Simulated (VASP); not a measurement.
# Na2Sb (P4/mmm) in VASP: notebook

The runs below take Na2Sb through relaxation of cell and atoms, atomic charges, with PBE, RPBE, r2SCAN0+D4.

All numbers are computed with VASP 6.6.1; they aren't measurements. Logs are shortened: lines on timing, memory, paths and dates and some standing lists are left out, and cuts for length are marked.

### 1 The crystal as given

Symmetry: P4/mmm, No. 123, tetragonal system. The conventional cell has a = 3.286 Å, b = 3.286 Å, c = 4.642 Å, α = 90.00°, β = 90.00°, γ = 90.00°. Na (site symmetry mmm) has 4 Na at 2.32 Å as nearest neighbours. Sb (site symmetry 4/mmm) is surrounded by 8 Na at 2.84 Å.

The cell was built by a generator and needn't be a form met in nature.

### 2 Relaxation of cell and atoms, PBE

Contents of INCAR:

```
PREC = Accurate
ENCUT = 600
EDIFF = 1E-6
ISMEAR = 1
SIGMA = 0.2
LREAL = F
LASPH = T
NELM = 100
ALGO = Fast
ISIF = 3
LWAVE = F
LCHARG = F
GGA = PE
IBRION = 2
NSW = 40
EDIFFG = -0.02
```

Contents of KPOINTS:

```
Automatic mesh
0
Gamma
  8 8 6
```

Contents of POSCAR:

```
Na2Sb
1.0
    3.2864363100      0.0000000000      0.0000000000
    0.0000000000      3.2864363100      0.0000000000
    0.0000000000      0.0000000000      4.6420225200
Na Sb
2 1
Direct
    0.5000000000      0.0000000000      0.5000000000
    0.0000000000      0.5000000000      0.5000000000
    0.0000000000      0.0000000000      0.0000000000
```

Potentials or basis: VASP PAW PBE potentials, release 64 (Na_pv, Sb).

Started as:

```
cat potpaw_PBE.64/Na_pv/POTCAR potpaw_PBE.64/Sb/POTCAR > POTCAR
mpirun -np 1 vasp_std > vasp.out
```

OUTCAR:

```text
PREC = Accurate
   ENCUT = 600
   EDIFF = 1E-6
   ISMEAR = 1
   LREAL = F
   LASPH = T
   NELM = 100
   ISIF = 3
   GGA = PE
   IBRION = 2
   NSW = 40
   EDIFFG = -0.02

 ion  position               nearest neighbor table
   1  0.500  0.000  0.500-   2 2.32   2 2.32   2 2.32   2 2.32   3 2.84   3 2.84   3 2.84   3 2.84

   2  0.000  0.500  0.500-   1 2.32   1 2.32   1 2.32   1 2.32   3 2.84   3 2.84   3 2.84   3 2.84

   3  0.000  0.000  0.000-   1 2.84   2 2.84   1 2.84   2 2.84   2 2.84   2 2.84   1 2.84   1 2.84

  LATTYP: Found a simple tetragonal cell.
 ALAT       =     3.2864363100
 C/A-ratio  =     1.4124790752

  Lattice vectors:

 A1 = (   3.2864363100,   0.0000000000,   0.0000000000)
 A2 = (   0.0000000000,   3.2864363100,   0.0000000000)
 A3 = (   0.0000000000,   0.0000000000,   4.6420225200)

Analysis of symmetry for initial positions (statically):
=====================================================================
 Subroutine PRICEL returns:
 Original cell was already a primitive cell.

 Routine SETGRP: Setting up the symmetry group for a
 simple tetragonal supercell.

 Subroutine GETGRP returns: Found 16 space group operations
 (whereof 16 operations were pure point group operations)
 out of a pool of 16 trial point group operations.

The static configuration has the point symmetry D_4h.

Analysis of symmetry for dynamics (positions and initial velocities):
=====================================================================
 Subroutine PRICEL returns:
 Original cell was already a primitive cell.

 Routine SETGRP: Setting up the symmetry group for a
 simple tetragonal supercell.

 Subroutine GETGRP returns: Found 16 space group operations
 (whereof 16 operations were pure point group operations)
 out of a pool of 16 trial point group operations.

The dynamic configuration has the point symmetry D_4h.

 Subroutine INISYM returns: Found 16 space group operations
 (whereof 16 operations are pure point group operations),
 and found     1 'primitive' translations

----------------------------------------------------------------------------------------

                                     Primitive cell

  volume of cell :      50.1369

  direct lattice vectors                    reciprocal lattice vectors
     3.286436310  0.000000000  0.000000000     0.304280961  0.000000000  0.000000000
     0.000000000  3.286436310  0.000000000     0.000000000  0.304280961  0.000000000
     0.000000000  0.000000000  4.642022520     0.000000000  0.000000000  0.215423341

  length of vectors
     3.286436310  3.286436310  4.642022520     0.304280961  0.304280961  0.215423341

  position of ions in fractional coordinates (direct lattice)
     0.500000000  0.000000000  0.500000000
     0.000000000  0.500000000  0.500000000
     0.000000000  0.000000000  0.000000000

  ion indices of the primitive-cell ions
   primitive index   ion index
                 1           1
                 2           2
                 3           3

----------------------------------------------------------------------------------------

 KPOINTS: Automatic mesh

Automatic generation of k-mesh.
 Grid dimensions read from file:
 generate k-points for:    8    8    6

 Generating k-lattice:

  Cartesian coordinates                     Fractional coordinates (reciprocal lattice)
     0.038035120  0.000000000  0.000000000     0.125000000  0.000000000  0.000000000
     0.000000000  0.038035120  0.000000000     0.000000000  0.125000000  0.000000000
     0.000000000  0.000000000  0.035903890     0.000000000  0.000000000  0.166666667

  Length of vectors
     0.038035120  0.038035120  0.035903890

  Shift w.r.t. Gamma in fractional coordinates (k-lattice)
     0.000000000  0.000000000  0.000000000

 Subroutine IBZKPT returns following result:
 ===========================================

 Found     60 irreducible k-points:

 Following reciprocal coordinates:
            Coordinates               Weight
  0.000000  0.000000  0.000000      1.000000
  0.125000  0.000000  0.000000      4.000000
[... 39 lines left out ...]
   LRPA    =     F    only Hartree local field effects (RPA)
 conjugate gradient relaxation of ions
 non-spin polarized calculation
 RMM-DIIS sequential band-by-band and
 Methfessel and Paxton  Order N= 1 SIGMA  =   0.20
  energy-cutoff  :      600.00
  volume of cell :       50.14
 maximum number of plane-waves:      1715
 NGX is ok and might be reduce to    28
   NGX = 13   NGY = 13   NGZ = 19

--------------------------------------- Ionic step        1  -------------------------------------------

 number of electron      18.9999989 magnetization

 Free energy of the ion-electron system (eV)
  ---------------------------------------------------
  ext. energy  EPLUGINS =         0.00000000
  ---------------------------------------------------
  free energy    TOTEN  =        -3.65785736 eV

  energy without entropy =       -3.65508650  energy(sigma->0) =       -3.65693374

 E-fermi :   8.2600     XC(G=0): -10.2708

 val. band max:        8.2357419495   @ k =   0.1250   0.1250   0.0000
 cond. band min:       8.2608514505   @ k =   0.1250   0.1250   0.0000
 fundamental gap:      0.0251095009
 Fermi energy:         8.2600047279

 k-point     1 :       0.0000    0.0000    0.0000
  band No.  band energies     occupation
      1     -18.9413      2.00000
      2     -18.9413      2.00000
      3     -18.4611      2.00000
      4     -18.1190      2.00000
      5     -18.0608      2.00000
      6     -18.0608      2.00000
      7      -3.9075      2.00000
      8       4.3186      2.00000
      9       7.1303      2.00000
     10       9.9689     -0.00000
     11       9.9689     -0.00000
     12      11.3894     -0.00000
[... 854 lines left out ...]
 k-point    24 :       0.5000    0.1250    0.1667
  band No.  band energies     occupation
      1     -20.9949      2.00000
      2     -20.9896      2.00000
      3     -20.9656      2.00000
      4     -20.9650      2.00000
      5     -20.9635      2.00000
      6     -20.9585      2.00000
      7      -7.5891      2.00000
      8       0.0590      2.00000
      9       0.9003      2.00000
     10       5.5776     -0.00029
     11       5.8156     -0.00000
     12       7.4062     -0.00000
     13      12.1980      0.00000

 [... further k-points ...]

[... ionic steps 4 to 12 ...]

--------------------------------------- Ionic step       13  -------------------------------------------

 number of electron      18.9999846 magnetization

------------------------ aborting loop because EDIFF is reached ----------------------------------------

  FORCE on cell =-STRESS in cart. coord.  units (eV):
  Direction    XX          YY          ZZ          XY          YZ          ZX
  --------------------------------------------------------------------------------------
  -------------------------------------------------------------------------------------
  Total        0.1486435      0.1486435      0.9265979      0.0000000      0.0000000      0.0000000
  in kB        2.5699204      2.5699204     16.0200935      0.0000000      0.0000000      0.0000000
  external PRESSURE =       7.0533115 kB  Pullay stress =       0.0000000 kB
[... 59 lines left out ...]
  energy  without entropy=       -7.6711596081  energy(sigma->0) =       -7.67020366

--------------------------------------- Ionic step       15  -------------------------------------------

 number of electron      18.9999829 magnetization

 Free energy of the ion-electron system (eV)
  ---------------------------------------------------
  ext. energy  EPLUGINS =         0.00000000
  ---------------------------------------------------
  free energy    TOTEN  =        -7.66986667 eV

  energy without entropy =       -7.67120874  energy(sigma->0) =       -7.67031403

 E-fermi :   2.5013     XC(G=0):  -7.4297

 val. band max:        2.4605825506   @ k =   0.5000   0.0000   0.5000
 cond. band min:       2.5808891940   @ k =   0.0000   0.0000   0.1667
 fundamental gap:      0.1203066434
 Fermi energy:         2.5012960135

 k-point     1 :       0.0000    0.0000    0.0000
  band No.  band energies     occupation
      1     -22.1276      2.00000
      2     -22.1276      2.00000
      3     -22.0529      2.00000
      4     -22.0529      2.00000
      5     -22.0480      2.00000
      6     -22.0442      2.00000
      7      -7.1193      2.00000
      8       0.6951      2.00000
      9       0.6951      2.00000
     10       2.3167      2.03030
     11       4.7322     -0.00000
     12       5.5746     -0.00000
[... 399 lines left out ...]
  FREE ENERGIE OF THE ION-ELECTRON SYSTEM (eV)
  ---------------------------------------------------
  free  energy   TOTEN  =        -7.6698666737 eV

  energy  without entropy=       -7.6712087440  energy(sigma->0) =       -7.67031403

 reached required accuracy - stopping structural energy minimisation
```

Run time: 5.7 min. Hardware: 1 thread of Intel Xeon Platinum 8488C (Sapphire Rapids), shared host; peak memory 0.2 GiB.

Results:

| Item | Value |
| --- | --- |
| Free energy | -7.6699 eV |
| Relaxed volume | 31.62 Å³/atom |
| Relaxed cell | a = 5.274 Å, b = 5.274 Å, c = 3.410 Å, α = 90.00°, β = 90.00°, γ = 90.00° |
| Space group after relaxing (to 0.05 Å) | P4/mmm (No. 123) |
| Energy gained by relaxing | 1337.3 meV/atom |
| Ionic steps | 15 |
| Pressure after relaxing | 0.0 GPa |
| Band gap on the k mesh | none (metal or under the smearing width) |

The path:
```csv
step,energy change (eV),largest force (eV/Å),pressure (GPa),volume (Å³)
1,0.0000,0.0000,35.85,50.14
2,-2.7286,0.0000,1.89,82.40
3,-2.7759,0.0000,0.35,87.34
4,-2.7685,0.0000,-1.43,97.80
5,-2.7870,0.0000,-0.62,92.52
6,-3.0783,0.0000,-0.51,93.12
7,-3.5118,0.0000,1.68,91.60
8,0.5265,0.0000,26.04,70.45
9,-3.5390,0.0000,2.02,91.08
10,-3.8591,0.0000,4.70,83.76
11,-3.8571,0.0000,-0.25,94.39
12,-3.9306,0.0000,2.09,89.10
13,-4.0012,0.0000,0.71,92.67
14,-4.0119,0.0000,-0.06,95.14
15,-4.0120,0.0000,0.04,94.86
```

Final structure:
```cif
data_structure
_symmetry_space_group_name_H-M 'P 1'
_symmetry_Int_Tables_number 1
_cell_length_a 5.2742
_cell_length_b 5.2742
_cell_length_c 3.4101
_cell_angle_alpha 90.000
_cell_angle_beta 90.000
_cell_angle_gamma 90.000
_cell_volume 94.86
loop_
_atom_site_label
_atom_site_type_symbol
_atom_site_fract_x
_atom_site_fract_y
_atom_site_fract_z
_atom_site_occupancy
Na1 Na 0.50000 0.00000 0.50000 1
Na2 Na 0.00000 0.50000 0.50000 1
Sb1 Sb 0.00000 0.00000 0.00000 1
```

Caveat: the volume moved by over 15 % at a fixed basis, so the end points are rough.

### 3 Relaxation of cell and atoms, RPBE

Contents of INCAR:

```
PREC     = Accurate       # precision mode
ENCUT    = 600            # plane-wave cutoff, eV
EDIFF    = 1E-6           # SCF threshold, eV
ISMEAR   = 1              # smearing method
SIGMA    = 0.2            # smearing width, eV
LREAL    = F              # projectors in reciprocal space
LASPH    = T              # aspherical terms in the spheres
NELM     = 60             # most SCF steps
ALGO     = Normal         # electronic algorithm
ISIF     = 3              # what is computed and relaxed
LWAVE    = F              # write WAVECAR
LCHARG   = F              # write CHGCAR
GGA      = RP             # functional
IBRION   = 2              # ionic algorithm
NSW      = 60             # ionic steps
EDIFFG   = -0.01          # ionic threshold
```

Contents of KPOINTS:

```
regular mesh
0
Gamma
  8 8 6
```

POSCAR is that of step 2.

Potentials or basis: VASP PAW PBE potentials, release 64 (Na_pv, Sb).

Started as:

```
cat potpaw_PBE.64/Na_pv/POTCAR potpaw_PBE.64/Sb/POTCAR > POTCAR
mpirun -np 1 vasp_std > vasp.out
```

Run time: 6.4 min. Hardware: 1 thread of Intel Xeon Platinum 8488C (Sapphire Rapids), shared host; peak memory 0.21 GiB.

The run converged. Its results:

```yaml
Free_energy: -7.0572 eV
Relaxed_volume: 32.66 Å³/atom
Relaxed_cell: a = 5.320 Å, b = 5.320 Å, c = 3.463 Å, α = 90.00°, β = 90.00°, γ = 90.00°
Space_group_after_relaxing_to_0.05_Å: P4/mmm (No. 123)
Energy_gained_by_relaxing: 1477.9 meV/atom
Ionic_steps: 21
Pressure_after_relaxing: 0.0 GPa
Band_gap_on_the_k_mesh: none (metal or under the smearing width)
```

The path:
```
step  energy change (eV)  largest force (eV/Å)  pressure (GPa)  volume (Å³)
   1              0.0000                0.0000           38.40        50.14
   2             -3.1221                0.0000            1.99        85.12
   3             -3.1820                0.0000            0.66        90.50
   4             -3.1924                0.0000           -1.10       101.95
   5             -3.2028                0.0000           -0.74        98.06
   6             -3.5184                0.0000           -0.52        98.73
   7             -3.9976                0.0000            1.47        96.82
   8              2.0603                0.0000           28.44        71.53
   9             -4.0232                0.0000            1.68        96.33
  10             -4.2730                0.0000            3.98        87.57
  11             -4.2357                0.0000            2.33        93.01
  12             -4.3582                0.0000            3.03        89.82
  13             -4.3481                0.0000            3.24        89.12
  14             -3.9643                0.0000           -5.11       108.86
  15             -4.3955                0.0000            0.85        94.75
  16             -4.3963                0.0000            1.13        94.06
  17             -4.4318                0.0000           -0.18        98.76
  18             -4.4338                0.0000            0.05        97.81
  19             -4.4338                0.0000            0.03        97.89
  20             -4.4338                0.0000           -0.11        98.06
  21             -4.4338                0.0000            0.01        97.99
```

Final structure:
```
Na Sb
1.0
     5.31973    0.00000    0.00000
     0.00000    5.31973    0.00000
     0.00000    0.00000    3.46273
Na Sb
2 1
Direct
  0.50000 0.00000 0.50000
  0.00000 0.50000 0.50000
  0.00000 0.00000 0.00000
```

Levels at points of the mesh, in eV from the Fermi level:
```tsv
k point	band 6	band 7	band 8	band 9	band 10	band 11	band 12	band 13
(0.00, 0.00, 0.00)	-24.58	-9.47	-1.74	-1.74	-0.04	2.30	2.88	5.75
(0.50, 0.00, 0.00)	-24.57	-9.33	-3.20	-1.57	1.71	2.61	2.92	3.18
(0.50, 0.50, 0.00)	-24.57	-9.20	-2.87	-2.87	0.34	2.95	5.70	5.70
(0.00, 0.00, 0.50)	-24.57	-7.73	-3.68	-0.21	-0.21	2.83	3.37	3.95
(0.50, 0.00, 0.50)	-24.57	-7.67	-3.48	-1.22	-0.07	1.68	4.03	4.40
(0.50, 0.50, 0.50)	-24.56	-7.61	-3.30	-0.99	-0.99	2.57	2.57	3.43
```

Caveat: the volume moved by over 15 % at a fixed basis, so the end points are rough; the PAW data sets were made with another functional, which shifts forces and pressure a little. The run has no spin-orbit coupling, so splittings on Sb are missing.

### 4 Atomic charges, r2SCAN0+D4

Contents of POSCAR:

```
Na2Sb
3.2864
    1.000011048564      0.000000000000      0.000000000000
    0.000000000000      1.000011048564      0.000000000000
    0.000000000000      0.000000000000      1.412494681110
Na Sb
2 1
Direct
    0.5000000000      0.0000000000      0.5000000000
    0.0000000000      0.5000000000      0.5000000000
    0.0000000000      0.0000000000      0.0000000000
```

Contents of INCAR.step1:

```
PREC     = Accurate       # precision mode
ENCUT    = 500            # plane-wave cutoff, eV
EDIFF    = 1E-5           # SCF threshold, eV
ISMEAR   = 0              # smearing method
SIGMA    = 0.01           # smearing width, eV
LREAL    = False          # projectors in reciprocal space
LASPH    = True           # aspherical terms in the spheres
NELM     = 100            # most SCF steps
ALGO     = Normal         # electronic algorithm
ISIF     = 2              # what is computed and relaxed
LWAVE    = True           # write WAVECAR
LMAXMIX  = 6              # l up to which the mixer works
NBANDS   = 4              # bands
GGA      = PE             # functional
```

Contents of INCAR.step2:

```
PREC     = Accurate       # precision mode
ENCUT    = 500            # plane-wave cutoff, eV
EDIFF    = 1E-7           # SCF threshold, eV
ISMEAR   = 0              # smearing method
SIGMA    = 0.01           # smearing width, eV
LREAL    = False          # projectors in reciprocal space
LASPH    = True           # aspherical terms in the spheres
NELM     = 100            # most SCF steps
ALGO     = Normal         # electronic algorithm
ISIF     = 2              # what is computed and relaxed
LWAVE    = False          # write WAVECAR
LCHARG   = True           # write CHGCAR
METAGGA  = R2SCAN         # meta-GGA
LHFCALC  = True           # exact exchange
AEXX     = 0.25           # exact-exchange fraction
LMIXTAU  = True         
PRECFOCK = Normal       
IVDW     = 13             # dispersion correction
VDW_S6   = 1.0          
VDW_S8   = 0.8992       
VDW_A1   = 0.4778       
VDW_A2   = 5.8779       
LORBIT   = 11             # projections on sites
LELF     = True           # ELF
LVHAR    = True         
LMAXMIX  = 6              # l up to which the mixer works
NBANDS   = 4              # bands
ISTART   = 1
```

Contents of KPOINTS:

```
Automatic mesh
0
Gamma
  4 4 3
```

Potentials or basis: VASP PAW PBE potentials, release 64 (Na, Sb).

Started as:

```
cat potpaw_PBE.64/Na/POTCAR potpaw_PBE.64/Sb/POTCAR > POTCAR
cp INCAR.step1 INCAR
mpirun -np 1 vasp_std > vasp.out
cp INCAR.step2 INCAR
mpirun -np 1 vasp_std > vasp.out
```

Wall time 66 s (1 thread of Intel Xeon Platinum 8488C (Sapphire Rapids), shared host); peak memory 0.16 GiB.

Results (log left out):

| Item | Value |
| --- | --- |
| Free energy | -26.3705 eV |
| Pressure | 30.6 GPa |
| Valence electrons inside the program's atomic spheres | Na 0.27; Sb 2.88 |
| Dispersion energy per atom | -0.087 eV |

Stress tensor (GPa, compression positive):
```
39.73  0.00  0.00
 0.00 39.73  0.00
 0.00  0.00 12.28
```

Levels at points of the mesh, in eV from the Fermi level:
```
           k point  band 1  band 2  band 3  band 4
(0.00, 0.00, 0.00)  -13.13   -4.15    0.52    3.59
(0.50, 0.00, 0.00)  -10.74   -6.22   -2.42    3.80
(0.50, 0.50, 0.00)   -8.30   -4.00   -4.00   -1.11
```

Caveat: the k mesh is coarse (spacing up to 0.48 Å⁻¹), so the values aren't converged, least of all with exact exchange; the pressure on the cell as given is tens of GPa; the bands computed are all filled at some k points, so no gap is given; the PAW data sets were made with another functional, which shifts forces and pressure a little. Spin-orbit coupling is left out, which matters for the levels of Sb.

### 5 The runs side by side

| task | level | potentials or basis | cell | k mesh | cutoff (eV) | smearing | grid for exact exchange (PRECFOCK) | exchange at q = 0 | other keys | mesh quality | gap on the mesh (eV) | pressure (GPa) | relaxed volume (Å³/atom) |
| --- | --- | --- | --- | --- | --- | --- | --- | --- | --- | --- | --- | --- | --- |
| relaxation of cell and atoms | PBE | VASP PAW PBE potentials, release 64 (Na_pv, Sb) | relaxed | 8 × 8 × 6 | 600 | methfessel-paxton 0.2 eV | - | - | - | not flagged | none | 0.0 | 31.62 |
| relaxation of cell and atoms | RPBE | VASP PAW PBE potentials, release 64 (Na_pv, Sb) | relaxed | 8 × 8 × 6 | 600 | methfessel-paxton 0.2 eV | - | - | - | not flagged | none | 0.0 | 32.66 |
| atomic charges | r2SCAN0+D4 | VASP PAW PBE potentials, release 64 (Na, Sb) | as given | 4 × 4 × 3 | 500 | gaussian 0.01 eV | Normal | default | LMAXMIX = 6; NBANDS = 4 | coarse | - | 30.6 | - |

Alike in all rows: no spin polarisation.

Caveats: some runs use coarse meshes; the volume moved by over 15 % at a fixed basis, so the end points are rough (some runs); the PAW data sets were made with another functional, which shifts forces and pressure a little (some runs); the pressure on the cell as given is tens of GPa (some runs); the bands computed are all filled at some k points, so no gap is given (some runs).

Total energies depend on the potentials used, so only differences within one code and one set of settings carry meaning.
